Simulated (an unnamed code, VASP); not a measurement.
**Cross-check of Si2MoN4 between VASP and the unnamed code**

One calculation is typed for both programs; each brings its own data sets. How far apart do they land? The cell is taken from a series of runs on this material, whose earlier steps may have relaxed, scaled, displaced or heated it; both programs get it as it stands.

Calculated with the unnamed code; plane waves, with VASP 6.6.1 beside it; PBEsol, spin-orbit coupling.

### 1. The structure

The cell holds 14 atoms: 2 Mo, 8 N and 4 Si. Its edges and angles: a = 2.879 Å, b = 2.879 Å, c = 56.400 Å, α = 90.0°, β = 90.0°, γ = 120.0°. Vacuum lies along c.

As a file:

```xyz
14
Lattice="2.8792 0.0000 0.0000 -1.4396 2.4934 0.0000 0.0000 0.0000 56.4000" Properties=species:S:1:pos:R:3
Mo    0.0000    0.0000   23.3914
Mo    0.0000    0.0000   33.0086
N     0.0000    1.6623   24.6239
N     0.0000    1.6623   22.1578
N     1.4396    0.8311   26.8581
N     1.4396    0.8311   19.9114
N     1.4396    0.8311   34.2422
N     1.4396    0.8311   31.7761
N     0.0000    1.6623   36.4886
N     0.0000    1.6623   29.5419
Si    0.0000    1.6623   26.3574
Si    0.0000    1.6623   20.4226
Si    1.4396    0.8311   35.9774
Si    1.4396    0.8311   30.0426
```

### 2. VASP: single point, PBEsol, spin-orbit coupling

With cell and atoms fixed, the geometry can't cause a difference; cores, projectors, grids and the points listed under the comparison can.

Lines of VASP's logs that name or quote its potential files are left out.

INCAR

```
SYSTEM = Si2MoN4
PREC = Accurate
ENCUT = 520
EDIFF = 1E-06
NELM = 200
ISMEAR = 0
SIGMA = 0.01
LREAL = .FALSE.
ALGO = Normal
GGA = PS
LNONCOLLINEAR = .TRUE.
MAGMOM = 0 0 0 0 0 0 0 0 0 0 0 0 0 0 0 0 0 0 0 0 0 0 0 0 0 0 0 0 0 0 0 0 0 0 0 0 0 0 0 0 0 0
NBANDS = 112
GGA_COMPAT = .FALSE.
LASPH = .TRUE.
LSORBIT = .TRUE.
LMAXMIX = 4
LORBIT = 11
LWAVE = .FALSE.
LCHARG = .FALSE.
ISIF = 2
LDIPOL = .TRUE.
IDIPOL = 3
DIPOL = 0.5 0.5 0.5
LVHAR = .TRUE.
EFERMI = MIDGAP
NELMDL = -8
KPAR = 4
```

POSCAR

```
Si2MoN4
1.0
    2.8791578007      0.0000000000      0.0000000000
   -1.4395789003      2.4934237969      0.0000000000
    0.0000000000      0.0000000000     56.4000000000
Mo N Si
2 8 4
Direct
    0.0000000000      0.0000000000      0.4147402500
    0.0000000000      0.0000000000      0.5852597500
    0.3333333333      0.6666666667      0.4365931305
    0.3333333333      0.6666666667      0.3928692636
    0.6666666667      0.3333333333      0.4762082946
    0.6666666667      0.3333333333      0.3530384025
    0.6666666667      0.3333333333      0.6071307364
    0.6666666667      0.3333333333      0.5634068695
    0.3333333333      0.6666666667      0.6469615975
    0.3333333333      0.6666666667      0.5237917054
    0.3333333333      0.6666666667      0.4673304394
    0.3333333333      0.6666666667      0.3621036953
    0.6666666667      0.3333333333      0.6378963047
    0.6666666667      0.3333333333      0.5326695606
```

KPOINTS

```
Automatic mesh
0
Gamma
9 9 1
0 0 0
```

Potentials, in the order of the species: Mo_sv, N and Si (PBE family, release 64).

On the command line:

```
mpirun -np 4 vasp_ncl
```

Numbers of over 12 decimals in the logs are rounded to 6 here.

What it wrote:

```text
[banner, memory and clock lines left out]
running    4 mpi-ranks, on    1 nodes
 distrk:  each k-point on    1 cores,    4 groups
 distr:  one band on    1 cores,    1 groups

 POSCAR found type information on POSCAR MoN Si
 POSCAR found :  3 types and      14 ions
|                                                                             |
|               ----> ADVICE to this user running VASP <----                  |
|                                                                             |
|     You enforced a specific xc type in the INCAR file but a different       |
|     [... a line on the potential file left out ...]
|     I HOPE YOU KNOW WHAT YOU ARE DOING!                                     |
|                                                                             |

 LDA part: xc-table for (Slater+PW92), standard interpolation
|                                                                             |
|           W    W    AA    RRRRR   N    N  II  N    N   GGGG   !!!           |
|           W    W   A  A   R    R  NN   N  II  NN   N  G    G  !!!           |
|           W    W  A    A  R    R  N N  N  II  N N  N  G       !!!           |
|           W WW W  AAAAAA  RRRRR   N  N N  II  N  N N  G  GGG   !            |
|           WW  WW  A    A  R   R   N   NN  II  N   NN  G    G                |
|           W    W  A    A  R    R  N    N  II  N    N   GGGG   !!!           |
|                                                                             |
|     One of the lattice vectors is very long (>50 A), but AMIN is rather     |
|     large. This can spoil convergence since charge sloshing might occur     |
|     along the long lattice vector. If problems with convergence are         |
|     observed, try to decrease AMIN to a smaller value (e.g. 0.01).          |
|     Note: This warning only applies if the self-consistency cycle is        |
|     used.                                                                   |
|                                                                             |

 POSCAR, INCAR and KPOINTS ok, starting setup
 FFT: planning ... GRIDC
 FFT: planning ... GRID_SOFT
 FFT: planning ... GRID
 WAVECAR not read
 entering main loop
       N       E                     dE             d eps       ncg     rms          rms(c)
DAV:   1     0.756064710984E+03    0.75606E+03   -0.42135E+04  3112   0.127E+03
DAV:   2    -0.645319640486E+02   -0.82060E+03   -0.79474E+03  3488   0.338E+02
DAV:   3    -0.146356509499E+03   -0.81825E+02   -0.80727E+02  3216   0.104E+02
DAV:   4    -0.149242783602E+03   -0.28863E+01   -0.28677E+01  3416   0.212E+01
DAV:   5    -0.149336159097E+03   -0.93375E-01   -0.93196E-01  3360   0.337E+00
DAV:   6    -0.149340400763E+03   -0.42417E-02   -0.42402E-02  3504   0.720E-01
DAV:   7    -0.149340561916E+03   -0.16115E-03   -0.16112E-03  3400   0.129E-01
DAV:   8    -0.149340570141E+03   -0.82247E-05   -0.82237E-05  3360   0.283E-02    0.609E+01
DAV:   9    -0.132048759756E+03    0.17292E+02   -0.75014E+01  2920   0.399E+01    0.146E+01
DAV:  10    -0.131270025161E+03    0.77873E+00   -0.10493E+01  2928   0.191E+01    0.157E+01
DAV:  11    -0.130644222516E+03    0.62580E+00   -0.11153E+00  2976   0.692E+00    0.358E+00
DAV:  12    -0.130630460101E+03    0.13762E-01   -0.25406E-01  3400   0.229E+00    0.103E+00
DAV:  13    -0.130629587616E+03    0.87249E-03   -0.27860E-02  3176   0.841E-01    0.681E-01
DAV:  14    -0.130628365076E+03    0.12225E-02   -0.94224E-03  3264   0.379E-01    0.379E-01
[...]
DAV:  23    -0.130628251512E+03   -0.55862E-04   -0.15257E-06  2384   0.372E-03    0.178E-03
DAV:  24    -0.130628300072E+03   -0.48560E-04   -0.12995E-06  2368   0.270E-03    0.114E-03
DAV:  25    -0.130628327859E+03   -0.27787E-04   -0.37159E-07  2160   0.153E-03    0.651E-04
DAV:  26    -0.130628343534E+03   -0.15675E-04   -0.23108E-07  2072   0.992E-04    0.371E-04
DAV:  27    -0.130628352190E+03   -0.86561E-05   -0.14757E-07  2064   0.705E-04    0.266E-04
DAV:  28    -0.130628356184E+03   -0.39940E-05   -0.70615E-08  1944   0.554E-04    0.176E-04
DAV:  29    -0.130628358182E+03   -0.19973E-05   -0.38766E-08  1888   0.408E-04    0.133E-04
DAV:  30    -0.130628359107E+03   -0.92534E-06   -0.17660E-08  1832   0.284E-04
   1 F= -.13062836E+03 E0= -.13062836E+03  d E =0.000000E+00  mag=     0.0000    -0.0000     0.0000
```

Parts of OUTCAR (step 2):

```text
ion  position               nearest neighbor table
   1  0.000  0.000  0.415-   3 2.07   3 2.07   3 2.07   4 2.07   4 2.07   4 2.07
   2  0.000  0.000  0.585-   8 2.07   8 2.07   8 2.07   7 2.07   7 2.07   7 2.07
   3  0.333  0.667  0.437-  11 1.73   1 2.07   1 2.07   1 2.07
   4  0.333  0.667  0.393-  12 1.74   1 2.07   1 2.07   1 2.07
   5  0.667  0.333  0.476-  11 1.74  11 1.74  11 1.74
   6  0.667  0.333  0.353-  12 1.74  12 1.74  12 1.74
   7  0.667  0.333  0.607-  13 1.74   2 2.07   2 2.07   2 2.07
   8  0.667  0.333  0.563-  14 1.73   2 2.07   2 2.07   2 2.07
   9  0.333  0.667  0.647-  13 1.74  13 1.74  13 1.74
  10  0.333  0.667  0.524-  14 1.74  14 1.74  14 1.74
  11  0.333  0.667  0.467-   3 1.73   5 1.74   5 1.74   5 1.74
  12  0.333  0.667  0.362-   4 1.74   6 1.74   6 1.74   6 1.74
  13  0.667  0.333  0.638-   7 1.74   9 1.74   9 1.74   9 1.74
  14  0.667  0.333  0.533-   8 1.73  10 1.74  10 1.74  10 1.74

  LATTYP: Found a hexagonal cell.
 ALAT       =     2.8791578007
 C/A-ratio  =    19.5890617688

 Subroutine GETGRP returns: Found 12 space group operations
 (whereof 12 operations were pure point group operations)

The static configuration has the point symmetry D_3d.

 Found     12 irreducible k-points:

   k-points           NKPTS =     12   k-points in BZ     NKDIM =     12   number of bands    NBANDS=    112

   dimension x,y,z NGX =    24 NGY =   24 NGZ =  420
   dimension x,y,z NGXF=    48 NGYF=   48 NGZF=  840

   ENCUT  =  520.0 eV  38.22 Ry    6.18 a.u.   5.35  5.35104.87*2*pi/ulx,y,z

   NELECT =      84.0000    total number of electrons

 k-points in reciprocal lattice and weights: Automatic mesh
   0.00000000  0.00000000  0.00000000       0.012
   0.11111111 -0.00000000  0.00000000       0.074
   0.22222222  0.00000000  0.00000000       0.074
   0.33333333 -0.00000000  0.00000000       0.074
   0.44444444  0.00000000  0.00000000       0.074
   0.11111111  0.11111111  0.00000000       0.074
   0.22222222  0.11111111  0.00000000       0.148
   0.33333333  0.11111111  0.00000000       0.148
   0.44444444  0.11111111  0.00000000       0.074
   0.22222222  0.22222222  0.00000000       0.074
   0.33333333  0.22222222  0.00000000       0.148
   0.33333333  0.33333333  0.00000000       0.025

 dipolmoment           0.000000      0.000000     -0.000000 electrons x Angstroem

 average (electrostatic) potential at core
       1 -82.1773       2 -82.1773       3 -69.0588       4 -69.0587       5 -69.1941
       6 -69.1389       7 -69.0587       8 -69.0588       9 -69.1389      10 -69.1941
      11 -90.1717      12 -90.1260      13 -90.1260      14 -90.1717

 E-fermi :   0.4880

 k-point     1 :       0.0000    0.0000    0.0000
  band No.  band energies     occupation
    ...
     80      -2.3869      1.00000
     81      -0.4723      1.00000
     82      -0.4723      1.00000
     83      -0.3502      1.00000
     84      -0.3502      1.00000
     85       2.3707      0.00000
     86       2.3707      0.00000
     87       2.3719      0.00000
     88       2.3719      0.00000
     89       2.4588      0.00000
    ...

 k-point     2 :       0.1111   -0.0000    0.0000
  band No.  band energies     occupation
    ...
     80      -2.3550      1.00000
     81      -0.7235      1.00000
     82      -0.7235      1.00000
     83      -0.6712      1.00000
     84      -0.6712      1.00000
     85       2.2093      0.00000
     86       2.2093      0.00000
     87       2.2804      0.00000
     88       2.2804      0.00000
     89       2.3819      0.00000
    ...

 k-point     3 :       0.2222    0.0000    0.0000
  band No.  band energies     occupation
    ...
     80      -2.4757      1.00000
     81      -1.4650      1.00000
     82      -1.4650      1.00000
     83      -1.4440      1.00000
     84      -1.4440      1.00000
     85       2.2586      0.00000
     86       2.2586      0.00000
     87       2.2961      0.00000
     88       2.2961      0.00000
     89       2.3452      0.00000
    ...

  Total        3.6636033      3.6636033      2.8049082      0.0000000      0.0000000      0.0000000
  in kB       14.4970072     14.4970072     11.0991204      0.0000000      0.0000000      0.0000000
  external PRESSURE =      13.3643783 kB  Pullay stress =       0.0000000 kB

  energy-cutoff  :      520.00
  volume of cell :      404.89
      direct lattice vectors                 reciprocal lattice vectors
     2.879157801  0.000000000  0.000000000     0.347323790  0.200527484  0.000000000
    -1.439578900  2.493423797  0.000000000     0.000000000  0.401054968  0.000000000
     0.000000000  0.000000000 56.400000000     0.000000000  0.000000000  0.017730496

 POSITION                                       TOTAL-FORCE (eV/Angst)
 -----------------------------------------------------------------------------------
      0.00000      0.00000     23.39135         0.000000      0.000000     -0.033048
      0.00000      0.00000     33.00865         0.000000     -0.000000      0.033048
     -0.00000      1.66228     24.62385        -0.000000      0.000000      0.018488
     -0.00000      1.66228     22.15783        -0.000000      0.000000     -0.034870
      1.43958      0.83114     26.85815         0.000000     -0.000000      0.009975
      1.43958      0.83114     19.91137        -0.000000      0.000000     -0.041590
      1.43958      0.83114     34.24217         0.000000     -0.000000      0.034870
      1.43958      0.83114     31.77615        -0.000000     -0.000000     -0.018488
     -0.00000      1.66228     36.48863        -0.000000     -0.000000      0.041590
     -0.00000      1.66228     29.54185        -0.000000      0.000000     -0.009975
     -0.00000      1.66228     26.35744         0.000000      0.000000      0.025106
     -0.00000      1.66228     20.42265         0.000000      0.000000     -0.113231
      1.43958      0.83114     35.97735         0.000000      0.000000      0.113231
      1.43958      0.83114     30.04256         0.000000      0.000000     -0.025106
 -----------------------------------------------------------------------------------
    total drift:                                0.000000      0.000000      0.000000

  FREE ENERGIE OF THE ION-ELECTRON SYSTEM (eV)
  ---------------------------------------------------
  free  energy   TOTEN  =      -130.6283591069 eV

  energy  without entropy=     -130.6283591069  energy(sigma->0) =     -130.62835911

 vacuum level on the upper side and lower side of the slab         4.979         4.979

 Spin-Orbit-Coupling matrix elements
 Ion:    1  E_soc:     -0.1859024
 Ion:    2  E_soc:     -0.1859024
 Ion:    3  E_soc:     -0.0001291
 Ion:    4  E_soc:     -0.0001290
 Ion:    5  E_soc:     -0.0000541
 Ion:    6  E_soc:     -0.0000541
 Ion:    7  E_soc:     -0.0001290
 Ion:    8  E_soc:     -0.0001291
 Ion:    9  E_soc:     -0.0000541
 Ion:   10  E_soc:     -0.0000541
 Ion:   11  E_soc:     -0.0002578
 Ion:   12  E_soc:     -0.0002574
 Ion:   13  E_soc:     -0.0002574
 Ion:   14  E_soc:     -0.0002578

 total charge
# of ion       s       p       d       tot
------------------------------------------
    1        2.329   6.317   3.991  12.636
    2        2.329   6.317   3.991  12.636
    3        1.238   2.572   0.000   3.810
    4        1.238   2.570   0.000   3.808
    5        1.225   2.694   0.000   3.919
    6        1.224   2.685   0.000   3.909
    7        1.238   2.570   0.000   3.808
    8        1.238   2.572   0.000   3.810
    9        1.224   2.685   0.000   3.909
   10        1.225   2.694   0.000   3.919
   11        0.688   0.989   0.000   1.678
   12        0.688   0.987   0.000   1.675
   13        0.688   0.987   0.000   1.675
   14        0.688   0.989   0.000   1.678
--------------------------------------------------
tot         17.258  37.628   7.983  62.869

 magnetization (x)
# of ion       s       p       d       tot
------------------------------------------
    1        0.000   0.000   0.000   0.000
    2        0.000   0.000   0.000   0.000
    3        0.000   0.000   0.000   0.000
    4        0.000   0.000   0.000   0.000
    5       -0.000   0.000   0.000  -0.000
    6        0.000  -0.000   0.000  -0.000
    7        0.000   0.000   0.000   0.000
    8        0.000   0.000   0.000   0.000
    9        0.000  -0.000   0.000  -0.000
   10       -0.000   0.000   0.000  -0.000
   11       -0.000  -0.000   0.000  -0.000
   12        0.000   0.000   0.000   0.000
   13        0.000   0.000   0.000   0.000
   14        0.000  -0.000   0.000  -0.000
--------------------------------------------------
tot         -0.000   0.000   0.000   0.000

 magnetization (y)
# of ion       s       p       d       tot
------------------------------------------
    1       -0.000   0.000  -0.000  -0.000
    2       -0.000   0.000  -0.000  -0.000
    3       -0.000  -0.000   0.000  -0.000
    4       -0.000  -0.000   0.000  -0.000
    5        0.000   0.000   0.000   0.000
    6        0.000   0.000   0.000   0.000
    7        0.000  -0.000   0.000  -0.000
    8        0.000  -0.000   0.000   0.000
    9        0.000   0.000   0.000   0.000
   10        0.000   0.000   0.000   0.000
   11       -0.000   0.000   0.000  -0.000
   12        0.000   0.000   0.000   0.000
   13        0.000   0.000   0.000   0.000
   14       -0.000   0.000   0.000  -0.000
--------------------------------------------------
tot          0.000  -0.000  -0.000  -0.000

 magnetization (z)
# of ion       s       p       d       tot
------------------------------------------
    1        0.000   0.000   0.000   0.000
    2        0.000   0.000   0.000   0.000
    3        0.000   0.000   0.000   0.000
    4        0.000   0.000   0.000   0.000
    5        0.000   0.000   0.000   0.000
    6        0.000   0.000   0.000   0.000
    7        0.000   0.000   0.000   0.000
    8        0.000   0.000   0.000   0.000
    9        0.000   0.000   0.000   0.000
   10        0.000   0.000   0.000   0.000
   11        0.000   0.000   0.000   0.000
   12        0.000   0.000   0.000   0.000
   13        0.000   0.000   0.000   0.000
   14        0.000   0.000   0.000   0.000
--------------------------------------------------
tot          0.000   0.000   0.000   0.000

[... 3 further parts left out ...]
```

This run has no spin polarisation, so a moment on Mo, if there is one, isn't seen.

(Continued in part 2 of 2.)

[Lines on the potential files, build, host, timing and source positions are cut from VASP's logs without a mark.]

[Logs are printed without paths, hosts, clocks, repeated set-up lines and the standing remarks that a program may print on its own settings, such as how far it seeks lower states.]

[Hosts, paths, dates, database ids (printed as entryN), source tags and the programs' standing remarks are cut or masked in the printed files.]

[VASP runs that did not converge can be left out without a line of their own.]
